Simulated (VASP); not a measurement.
Level of theory: PBE GGA, VASP's PBE PAW potentials (set 64) (plane waves; VASP 6.6.1).

A VASP calculation is set up with these files.

### KPOINTS
```
Automatic mesh
0
Gamma
6 6 3
0 0 0
```

INCAR:
```
EDIFF = 1E-6   # SCF stop (eV)
LREAL = .False.
EDIFFG = -0.02   # ionic stop
NELM = 100
PREC = Accurate
GGA = PE   # PBE
IBRION = 2   # conjugate gradients
SYSTEM = HfS2
SIGMA = 0.05   # width (eV)
ENCUT = 480   # plane-wave cut-off (eV)
ALGO = Normal
NSW = 60   # most ionic steps
ISIF = 3
LASPH = .True.   # aspherical one-centre terms
LWAVE = .False.
ISMEAR = 0
LCHARG = .False.
LMAXMIX = 6   # l cut-off of mixed one-centre charges
```

**POSCAR**
```
HfS2
1.0
  3.6492972781   0.0000000000   0.0000000000
 -1.8246486391   3.1603841275   0.0000000000
  0.0000000000   0.0000000000   6.7498353498
Hf S
1 2
Direct
  0.0000000000   1.0000000000   0.0000000000
  0.6666670000   0.3333330000   0.7877126481
  0.3333330000   0.6666670000   0.2122873519
```

POTCAR, in this order: Hf S (PBE.64 set). Program: vasp_std.

The run wrote:

File OUTCAR:
```
 ion  position               nearest neighbor table
   1  0.000  0.000  0.000-   2 2.55   3 2.55   3 2.55   2 2.55   2 2.55   3 2.55
   2  0.667  0.333  0.788-   1 2.55   1 2.55   1 2.55
   3  0.333  0.667  0.212-   1 2.55   1 2.55   1 2.55
  LATTYP: Found a hexagonal cell.
 ALAT       =     3.6492972781
 C/A-ratio  =     1.8496260610
 Subroutine PRICEL returns:
 Original cell was already a primitive cell.
 Subroutine GETGRP returns: Found 12 space group operations
The static configuration has the point symmetry D_3d.
The dynamic configuration has the point symmetry D_3d.
 Subroutine INISYM returns: Found 12 space group operations
 Subroutine IBZKPT returns following result:
 Found     17 irreducible k-points:

 Following reciprocal coordinates:
            Coordinates               Weight
  0.000000  0.000000  0.000000      1.000000
  0.166667  0.000000  0.000000      6.000000
  0.333333  0.000000  0.000000      6.000000
  0.500000  0.000000  0.000000      3.000000
  0.166667  0.166667  0.000000      6.000000
  0.333333  0.166667  0.000000     12.000000
  0.333333  0.333333  0.000000      2.000000
  0.000000  0.000000  0.333333      2.000000
  0.166667  0.000000  0.333333      6.000000
  0.000000  0.166667  0.333333      6.000000
  0.333333  0.000000  0.333333      6.000000
  0.000000  0.333333  0.333333      6.000000
  0.500000  0.000000  0.333333      6.000000
  0.166667  0.166667  0.333333     12.000000
  0.333333  0.166667  0.333333     12.000000
 -0.166667  0.500000  0.333333     12.000000
  0.333333  0.333333  0.333333      4.000000
   k-points           NKPTS =     17   k-points in BZ     NKDIM =     17   number of bands    NBANDS=     12
   number of dos      NEDOS =    301   number of ions     NIONS =      3
   total plane-waves  NPLWV =  37632
   dimension x,y,z NGX =    28 NGY =   28 NGZ =   48
   dimension x,y,z NGXF=    56 NGYF=   56 NGZF=   96
...
```

File OSZICAR:
```
       N       E                     dE             d eps       ncg     rms          rms(c)
DAV:   1     0.678516898236E+02    0.67852E+02   -0.60688E+03   408   0.102E+03
DAV:   2    -0.193657786385E+02   -0.87217E+02   -0.81334E+02   620   0.179E+02
DAV:   3    -0.247840391247E+02   -0.54183E+01   -0.53683E+01   540   0.493E+01
DAV:   4    -0.248862852943E+02   -0.10225E+00   -0.10202E+00   560   0.790E+00
DAV:   5    -0.248892060557E+02   -0.29208E-02   -0.29195E-02   548   0.124E+00    0.154E+01
DAV:   6    -0.231320642433E+02    0.17571E+01   -0.43411E+00   472   0.108E+01    0.904E+00
DAV:   7    -0.229652256846E+02    0.16684E+00   -0.55300E-01   604   0.465E+00    0.296E+00
DAV:   8    -0.229534668614E+02    0.11759E-01   -0.54359E-02   532   0.154E+00    0.770E-01
DAV:   9    -0.229524629459E+02    0.10039E-02   -0.41564E-03   516   0.513E-01    0.371E-01
DAV:  10    -0.229524533262E+02    0.96197E-05   -0.97635E-04   544   0.216E-01    0.120E-01
DAV:  11    -0.229525025978E+02   -0.49272E-04   -0.98859E-05   512   0.704E-02    0.385E-02
DAV:  12    -0.229525345463E+02   -0.31949E-04   -0.38818E-05   508   0.522E-02    0.382E-02
DAV:  13    -0.229525382501E+02   -0.37037E-05   -0.75791E-06   520   0.219E-02    0.455E-03
DAV:  14    -0.229525382572E+02   -0.70874E-08   -0.61209E-07   364   0.636E-03
   1 F= -.22952538E+02 E0= -.22952538E+02  d E =-.229525E+02
       N       E                     dE             d eps       ncg     rms          rms(c)
DAV:   1    -0.229538896245E+02   -0.13514E-02   -0.39333E-02   420   0.140E+00    0.115E-01
DAV:   2    -0.229533730677E+02    0.51656E-03   -0.21232E-03   508   0.325E-01    0.662E-02
DAV:   3    -0.229532702736E+02    0.10279E-03   -0.27041E-04   520   0.115E-01    0.403E-02
DAV:   4    -0.229532370582E+02    0.33215E-04   -0.30886E-05   508   0.385E-02    0.241E-02
DAV:   5    -0.229532276075E+02    0.94506E-05   -0.17965E-05   536   0.277E-02    0.620E-03
DAV:   6    -0.229532279615E+02   -0.35400E-06   -0.16955E-06   308   0.985E-03
   2 F= -.22953228E+02 E0= -.22953228E+02  d E =-.689704E-03
       N       E                     dE             d eps       ncg     rms          rms(c)
DAV:   1    -0.229534129116E+02   -0.18530E-03   -0.76264E-03   424   0.618E-01    0.505E-02
DAV:   2    -0.229533125065E+02    0.10041E-03   -0.41133E-04   496   0.143E-01    0.296E-02
DAV:   3    -0.229532928162E+02    0.19690E-04   -0.52099E-05   520   0.507E-02    0.174E-02
DAV:   4    -0.229532864792E+02    0.63369E-05   -0.59331E-06   492   0.169E-02    0.104E-02
DAV:   5    -0.229532846190E+02    0.18602E-05   -0.35288E-06   496   0.123E-02    0.268E-03
DAV:   6    -0.229532846715E+02   -0.52473E-07   -0.33907E-07   252   0.443E-03
   3 F= -.22953285E+02 E0= -.22953285E+02  d E =-.746414E-03
       N       E                     dE             d eps       ncg     rms          rms(c)
DAV:   1    -0.229540153093E+02   -0.73069E-03   -0.16153E-02   416   0.876E-01    0.239E-01
DAV:   2    -0.229532967993E+02    0.71851E-03   -0.18179E-03   492   0.280E-01    0.850E-02
DAV:   3    -0.229532486992E+02    0.48100E-04   -0.24631E-04   480   0.100E-01    0.479E-02
DAV:   4    -0.229532389172E+02    0.97821E-05   -0.20337E-05   512   0.328E-02    0.267E-02
DAV:   5    -0.229532393572E+02   -0.44003E-06   -0.22085E-06   368   0.113E-02
   4 F= -.22953239E+02 E0= -.22953239E+02  d E =0.453142E-04
       N       E                     dE             d eps       ncg     rms          rms(c)
DAV:   1    -0.229536041254E+02   -0.36521E-03   -0.54343E-03   416   0.507E-01    0.140E-01
DAV:   2    -0.229533687853E+02    0.23534E-03   -0.60192E-04   476   0.161E-01    0.500E-02
DAV:   3    -0.229533495494E+02    0.19236E-04   -0.81830E-05   472   0.578E-02    0.274E-02
DAV:   4    -0.229533427452E+02    0.68042E-05   -0.66338E-06   484   0.188E-02    0.144E-02
DAV:   5    -0.229533413652E+02    0.13801E-05   -0.72532E-07   264   0.659E-03    0.790E-03
DAV:   6    -0.229533403031E+02    0.10620E-05   -0.46371E-07   244   0.496E-03    0.190E-03
DAV:   7    -0.229533402162E+02    0.86904E-07   -0.66193E-08   228   0.224E-03
   5 F= -.22953340E+02 E0= -.22953340E+02  d E =-.555448E-04
```

**OUTCAR**
```
------------------------ aborting loop because EDIFF is reached ----------------------------------------
  FORCE on cell =-STRESS in cart. coord.  units (eV):
  Direction    XX          YY          ZZ          XY          YZ          ZX
  --------------------------------------------------------------------------------------
  Total        0.0028706      0.0028706     -0.0027614     -0.0000000     -0.0000000      0.0000000
  in kB        0.0591782      0.0591782     -0.0569284     -0.0000000     -0.0000000      0.0000000
  external PRESSURE =       0.0204760 kB  Pullay stress =       0.0000000 kB
  volume of cell :       77.72
      direct lattice vectors                 reciprocal lattice vectors
     3.639280979  0.000000000 -0.000000000     0.274779553  0.158644050  0.000000000
    -1.819640489  3.151709758  0.000000000    -0.000000000  0.317288100 -0.000000000
    -0.000000000 -0.000000000  6.775716511     0.000000000 -0.000000000  0.147585868
  FREE ENERGIE OF THE ION-ELECTRON SYSTEM (eV)
  ---------------------------------------------------
  free  energy   TOTEN  =       -22.9533402162 eV

  energy  without entropy=      -22.9533402162  energy(sigma->0) =      -22.95334022

 reached required accuracy - stopping structural energy minimisation
```
(Selected blocks of OUTCAR.)

### CONTCAR
```
HfS2
   1.00000000000000
     3.6392809788087788    0.0000000000001583   -0.0000000000000000
    -1.8196404894541154    3.1517097580370144    0.0000000000000000
    -0.0000000000000000   -0.0000000000000000    6.7757165110016926
  Hf              S
     1     2
Direct
     0.0000000000000000    0.0000000000000000    1.0000000000000000
     0.6666669999999968    0.3333330000000032    0.7871032101329268
     0.3333330000000032    0.6666669999999968    0.2128967898670733
```

File OUTCAR:
```
 val. band max:        1.9407087047   @ k =   0.0000   0.0000   0.0000

 cond. band min:       3.1890716540   @ k =   0.5000   0.0000   0.3333


 Fermi energy:         2.1937199477

 k-point     1 :       0.0000    0.0000    0.0000
  band No.  band energies     occupation
      1     -10.8739      2.00000
      2      -9.4662      2.00000
      3      -2.2722      2.00000
      4      -0.6774      2.00000
      5      -0.6774      2.00000
      6       1.4747      2.00000
      7       1.9407      2.00000
      8       1.9407      2.00000
      9       3.9845      0.00000
     10       3.9845      0.00000
     11       4.6195      0.00000
     12       7.2417      0.00000

 k-point     2 :       0.1667    0.0000    0.0000
  band No.  band energies     occupation
      1     -10.5825      2.00000
      2      -9.4837      2.00000
      3      -1.9313      2.00000
      4      -1.0912      2.00000
      5      -0.5312      2.00000
      6       0.4255      2.00000
      7       1.3600      2.00000
      8       1.7074      2.00000
      9       3.8787      0.00000
     10       4.7441      0.00000
     11       5.0991      0.00000
     12       7.0022      0.00000

 k-point     3 :       0.3333    0.0000    0.0000
  band No.  band energies     occupation
      1      -9.9525      2.00000
      2      -9.4809      2.00000
      3      -2.0245      2.00000
      4      -1.1746      2.00000
      5      -0.7011      2.00000
      6      -0.3930      2.00000
      7       0.8845      2.00000
      8       1.0921      2.00000
      9       3.4298      0.00000
     10       5.6247      0.00000
     11       5.8599      0.00000
     12       7.7939      0.00000

 k-point     4 :       0.5000    0.0000    0.0000
  band No.  band energies     occupation
      1      -9.7312      2.00000
      2      -9.3181      2.00000
      3      -2.7535      2.00000
      4      -0.9839      2.00000
      5      -0.4411      2.00000
      6      -0.3375      2.00000
...
```

Without a dispersion term in the relaxation, distances and binding between the weakly bound layers, chains or molecules are unreliable, and so is what depends on them. Unless said otherwise, spin-orbit coupling is left out, though it shifts the bands of the heavy elements here.

The structure comes from a computed database's HfS2 entry (P-3m1); how it stands against other phases isn't given here. This run relaxes it. Symmetry was kept, so distortions that lower it aren't found. The start is the result of an earlier pass.
